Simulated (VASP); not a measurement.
# BiP (F-43m) in VASP: notebook

Runs on BiP. Level: PBEsol. Tasks: single point, relaxation of cell and atoms.

All numbers are computed with VASP 6.6.1; they aren't measurements. Logs are shortened: lines on timing, memory, paths and dates and some standing lists are left out, and cuts for length are marked.

**1. The cell of the first run**

Symmetry: F-43m, No. 216, cubic system. The conventional cell has a = 6.408 Å, b = 6.408 Å, c = 6.408 Å, α = 90.00°, β = 90.00°, γ = 90.00°. Bi (site symmetry -43m) has 4 P at 2.77 Å within 3.7 Å. Within 3.7 Å of P (site symmetry -43m) lie 4 Bi at 2.77 Å.

**2. Single point, PBEsol**

Contents of INCAR:

```
  PREC = Accurate
  ENCUT = 520
  EDIFF = 1E-6
  ISMEAR = 0
  SIGMA = 0.1
  LREAL = F
  LASPH = T
  NELM = 60
  ALGO = Normal
  ISIF = 2
  LWAVE = F
  LCHARG = T
  GGA = PS
  LELF = T
  LVHAR = T
  NBANDS = 17
```

Contents of KPOINTS:

```
Automatic mesh
0
Gamma
  10 10 10
```

Contents of POSCAR:

```
BiP
1.0
    0.0000000000      3.2041924379      3.2041924379
    3.2041924379      0.0000000000      3.2041924379
    3.2041924379      3.2041924379      0.0000000000
Bi P
1 1
Direct
    0.0000000000      0.0000000000      0.0000000000
    0.2500000000      0.2500000000      0.2500000000
```

Potentials or basis: VASP PAW PBE potentials, release 64 (Bi_d, P).

Run with:

```bash
$ cat potpaw_PBE.64/Bi_d/POTCAR potpaw_PBE.64/P/POTCAR > POTCAR
$ mpirun -np 1 vasp_std > vasp.out
```

OUTCAR:

```text
PREC = Accurate
   ENCUT = 520
   EDIFF = 1E-6
   ISMEAR = 0
   LREAL = F
   LASPH = T
   NELM = 60
   ISIF = 2
   GGA = PS

 ion  position               nearest neighbor table
   1  0.000  0.000  0.000-   2 2.77   2 2.77   2 2.77   2 2.77
   2  0.250  0.250  0.250-   1 2.77   1 2.77   1 2.77   1 2.77

  LATTYP: Found a face centered cubic cell.
 ALAT       =     6.4083848758

  Lattice vectors:

 A1 = (   0.0000000000,   3.2041924379,   3.2041924379)
 A2 = (   3.2041924379,   0.0000000000,   3.2041924379)
 A3 = (   3.2041924379,   3.2041924379,   0.0000000000)

Analysis of symmetry for initial positions (statically):
=====================================================================
 Subroutine PRICEL returns:
 Original cell was already a primitive cell.

 Routine SETGRP: Setting up the symmetry group for a
 face centered cubic supercell.

 Subroutine GETGRP returns: Found 24 space group operations
 (whereof 24 operations were pure point group operations)
 out of a pool of 48 trial point group operations.

The static configuration has the point symmetry T_d .

Analysis of symmetry for dynamics (positions and initial velocities):
=====================================================================
 Subroutine PRICEL returns:
 Original cell was already a primitive cell.

 Routine SETGRP: Setting up the symmetry group for a
 face centered cubic supercell.

 Subroutine GETGRP returns: Found 24 space group operations
 (whereof 24 operations were pure point group operations)
 out of a pool of 48 trial point group operations.

The dynamic configuration has the point symmetry T_d .

 Subroutine INISYM returns: Found 24 space group operations
 (whereof 24 operations are pure point group operations),
 and found     1 'primitive' translations

----------------------------------------------------------------------------------------

                                     Primitive cell

  volume of cell :      65.7939

  direct lattice vectors                    reciprocal lattice vectors
     0.000000000  3.204192438  3.204192438    -0.156045559  0.156045559  0.156045559
     3.204192438  0.000000000  3.204192438     0.156045559 -0.156045559  0.156045559
     3.204192438  3.204192438  0.000000000     0.156045559  0.156045559 -0.156045559

  length of vectors
     4.531412402  4.531412402  4.531412402     0.270278836  0.270278836  0.270278836

  position of ions in fractional coordinates (direct lattice)
     0.000000000  0.000000000  0.000000000
     0.250000000  0.250000000  0.250000000

[... 71 lines left out ...]
   LNONCOLLINEAR =      F non collinear calculations
   LSORBIT =      F    spin-orbit coupling
   LASPH  =      T    aspherical Exc in radial PAW
   ENCUT  =  520.0 eV  38.22 Ry    6.18 a.u.   8.43  8.43  8.43*2*pi/ulx,y,z
   NELM   =     60;   NELMIN=  2; NELMDL= -5     # of ELM steps
   EDIFF  = 0.1E-05   stopping-criterion for ELM
   LREAL  =      F    real-space projection
   EDIFFG = 0.1E-04   stopping-criterion for IOM
   NSW    =      0    number of steps for IOM
   IBRION =     -1    ionic relax: 0-MD 1-quasi-New 2-CG
   NFREE  =      0    steps in history (QN), initial steepest desc. (CG)
   ISIF   =      2    stress and relaxation
   ISYM   =      2    0-nonsym 1-usesym 2-fastsym
   POTIM  = 0.5000    time-step for ionic-motion
   TEBEG  =    0.0;   TEEND  =   0.0 temperature during run
   PSTRESS=    0.0 pullay stress
   NELECT =      20.0000    total number of electrons
   NUPDOWN=      -1.0000    fix difference up-down
   EMIN   =  10.00;   EMAX   =-10.00  energy-range for DOS
   EFERMI =   0.00;   METHOD = LEGACY
   ISMEAR =     0;   SIGMA  =   0.10  broadening in eV -4-tet -1-fermi 0-gaus
   EFERMI_NEDOS =   21; number of points for ismear=-14 and -15
   IALGO  =     38    algorithm
   IMIX   =      4    mixing-type and parameters
     AMIX     =   0.40;   BMIX     =  1.00
     AMIX_MAG =   1.60;   BMIX_MAG =  1.00
  volume/ion in A,a.u.               =      32.90       222.00
  Fermi-wavevector in a.u.,A,eV,Ry     =   1.100752  2.080120 16.485573  1.211655
  Thomas-Fermi vector in A             =   2.237168
   LORBIT       =      0    0 simple, 1 ext, 2 COOP (PROOUT), +10 PAW based schemes
   GGA     = PS    functional components
   LHFCALC =     F    Hartree Fock is set to
   AEXX    =    0.0000 exact exchange contribution
   IVDW    =     0    specifies the selected vdW correction
   LEPSILON=     F    determine dielectric tensor
   LRPA    =     F    only Hartree local field effects (RPA)
 non-spin polarized calculation
 Gauss-broadening in eV      SIGMA  =   0.10
  energy-cutoff  :      520.00
  volume of cell :       65.79
 maximum number of plane-waves:      1807
 NGX is ok and might be reduce to    36
   NGX = 17   NGY = 17   NGZ = 17

 number of electron      20.0000006 magnetization

 Free energy of the ion-electron system (eV)
  ---------------------------------------------------
  ext. energy  EPLUGINS =         0.00000000
  ---------------------------------------------------
  free energy    TOTEN  =        -9.23981408 eV

  energy without entropy =       -9.23542730  energy(sigma->0) =       -9.23762069

 E-fermi :   4.4570     XC(G=0):  -8.8133

 val. band max:        4.3627951243   @ k =   0.5000   0.4000   0.0000
 cond. band min:       4.4614350970   @ k =   0.4000   0.3000   0.0000
 fundamental gap:      0.0986399728
 Fermi energy:         4.4569667971

 k-point     1 :       0.0000    0.0000    0.0000
  band No.  band energies     occupation
      1     -18.5214      2.00000
      2     -18.5214      2.00000
      3     -18.5214      2.00000
      4     -18.4937      2.00000
      5     -18.4937      2.00000
      6      -8.7174      2.00000
[... 457 lines left out ...]
      4     -18.4970      2.00000
      5     -18.4892      2.00000
      6      -7.4192      2.00000
[... 9 lines left out ...]
     16      12.8566      0.00000
     17      14.6388      0.00000

 [... further k-points ...]
[... 5 lines left out ...]
  --------------------------------------------------------------------------------------
  -------------------------------------------------------------------------------------
  Total       -0.0222128     -0.0222128     -0.0222128     -0.0000000      0.0000000     -0.0000000
  in kB       -0.5409149     -0.5409149     -0.5409149     -0.0000000      0.0000000     -0.0000000
  external PRESSURE =      -0.5409149 kB  Pullay stress =       0.0000000 kB

 VOLUME and BASIS-vectors are now :
 -----------------------------------------------------------------------------
  energy-cutoff  :      520.00
  volume of cell :       65.79
      direct lattice vectors                 reciprocal lattice vectors
     0.000000000  3.204192438  3.204192438    -0.156045559  0.156045559  0.156045559
     3.204192438  0.000000000  3.204192438     0.156045559 -0.156045559  0.156045559
     3.204192438  3.204192438  0.000000000     0.156045559  0.156045559 -0.156045559

 POSITION                                       TOTAL-FORCE (eV/Angst)
 -----------------------------------------------------------------------------------
      0.00000      0.00000      0.00000         0.000000      0.000000      0.000000
      1.60210      1.60210      1.60210        -0.000000     -0.000000     -0.000000
 -----------------------------------------------------------------------------------
    total drift:                               -0.000000     -0.000000     -0.000000

  FREE ENERGIE OF THE ION-ELECTRON SYSTEM (eV)
  ---------------------------------------------------
  free  energy   TOTEN  =        -9.2398140820 eV

  energy  without entropy=       -9.2354273032  energy(sigma->0) =       -9.23762069
```

stdout:

```text
POSCAR found type information on POSCAR BiP
 POSCAR found :  2 types and       2 ions
 scaLAPACK will be used
 -----------------------------------------------------------------------------
|                                                                             |
|                                                                             |
|     You enforced a specific xc type in the INCAR file but a different       |
|     I HOPE YOU KNOW WHAT YOU ARE DOING!                                     |
|                                                                             |
 -----------------------------------------------------------------------------

 LDA part: xc-table for (Slater+PW92), standard interpolation
 POSCAR, INCAR and KPOINTS ok, starting setup
 FFT: planning ... GRIDC
 FFT: planning ... GRID_SOFT
 FFT: planning ... GRID
 WAVECAR not read
 entering main loop
```

Run time: 30 s. Hardware: 1 thread of Intel Xeon Platinum 8559C (Emerald Rapids), shared host; peak memory 0.22 GiB.

What came out:

| Quantity | Value |
| --- | --- |
| Free energy | -9.2398 eV |
| Pressure | -0.1 GPa |
| Band gap on the k mesh | zero (bands 10 and 11 overlap by 0.79 eV) |

Levels at points of the mesh, in eV from the Fermi level:
```csv
k point,band 8,band 9,band 10,band 11,band 12,band 13
"(0.00, 0.00, 0.00)",-1.77,-1.77,-1.77,0.89,0.89,0.89
"(0.50, 0.00, 0.00)",-2.66,-2.66,-2.54,2.00,2.00,4.18
"(0.50, 0.50, 0.00)",-3.68,-3.68,-0.65,-0.46,4.96,4.96
```

Caveat: the PAW data sets were made with another functional, which shifts forces and pressure a little; spin-orbit coupling is left out, which moves the levels of the heavy elements.

**3. Relaxation of cell and atoms, PBEsol**

This run uses another cell than the first one, of 33.84 Å³/atom.

Contents of INCAR:

```
SYSTEM = BiP
  PREC = Accurate
  ENCUT = 600
  EDIFF = 1E-6
  ISMEAR = 0
  SIGMA = 0.1
  LREAL = .FALSE.
  LASPH = .TRUE.
  NELM = 60
  ALGO = Normal
  ISIF = 3
  LWAVE = .FALSE.
  LCHARG = .FALSE.
  GGA = PS
  IBRION = 2
  NSW = 100
  EDIFFG = -0.005
```

Contents of KPOINTS:

```
Automatic mesh
0
G
  10 10 10
  0 0 0
```

Contents of POSCAR:

```
BiP
1.0
    0.0000000000      3.2345500000      3.2345500000
    3.2345500000      0.0000000000      3.2345500000
    3.2345500000      3.2345500000      0.0000000000
Bi P
1 1
Direct
    0.0000000000      0.0000000000      0.0000000000
    0.2500000000      0.2500000000      0.2500000000
```

Potentials or basis: VASP PAW PBE potentials, release 64 (Bi_d, P).

Run with:

```bash
$ cat potpaw_PBE.64/Bi_d/POTCAR potpaw_PBE.64/P/POTCAR > POTCAR
$ mpirun -np 1 vasp_std > vasp.out
```

Run time: 84 s. Hardware: 1 thread of Intel Xeon Platinum 8559C (Emerald Rapids), shared host; peak memory 0.27 GiB.

Results (log left out):

```
Free energy                           : -9.2404 eV
Relaxed volume                        : 32.89 Å³/atom
Relaxed cell                          : a = 4.531 Å, b = 4.531 Å, c = 4.531 Å, α = 60.00°, β = 60.00°, γ = 60.00°
Space group after relaxing (to 0.1 Å) : F-43m (No. 216)
Energy gained by relaxing             : 3.8 meV/atom
Ionic steps                           : 3
Pressure after relaxing               : 0.0 GPa
Band gap on the k mesh                : zero (bands 10 and 11 overlap by 0.79 eV)
```

The path:
| step | energy change (eV) | largest force (eV/Å) | pressure (GPa) | volume (Å³) |
| --- | --- | --- | --- | --- |
| 1 | 0.0000 | 0.0000 | -1.26 | 67.68 |
| 2 | -0.0067 | 0.0000 | 0.49 | 65.12 |
| 3 | -0.0076 | 0.0000 | -0.01 | 65.78 |

Final structure:
```yaml
crystal:
  lattice:
    - [0.00000, 3.20396, 3.20396]
    - [3.20396, 0.00000, 3.20396]
    - [3.20396, 3.20396, 0.00000]
  atoms:
    - { symbol: Bi, position: [0.00000, 0.00000, 0.00000] }
    - { symbol: P, position: [0.25000, 0.25000, 0.25000] }
```

Levels at points of the mesh, in eV from the Fermi level:
| k point | band 6 | band 7 | band 8 | band 9 | band 10 | band 11 | band 12 | band 13 | band 14 |
| --- | --- | --- | --- | --- | --- | --- | --- | --- | --- |
| (0.00, 0.00, 0.00) | -13.18 | -5.97 | -1.77 | -1.77 | -1.77 | 0.89 | 0.89 | 0.89 | 4.13 |
| (0.50, 0.00, 0.00) | -11.94 | -9.00 | -2.66 | -2.66 | -2.54 | 2.00 | 2.00 | 4.19 | 6.05 |
| (0.50, 0.50, 0.00) | -11.07 | -9.99 | -3.68 | -3.68 | -0.65 | -0.46 | 4.96 | 4.96 | 5.90 |

Caveat: the PAW data sets were made with another functional, which shifts forces and pressure a little; spin-orbit coupling is left out, which moves the levels of the heavy elements.

The gap in the log of VASP goes by the Fermi energy; the results here count the filled bands.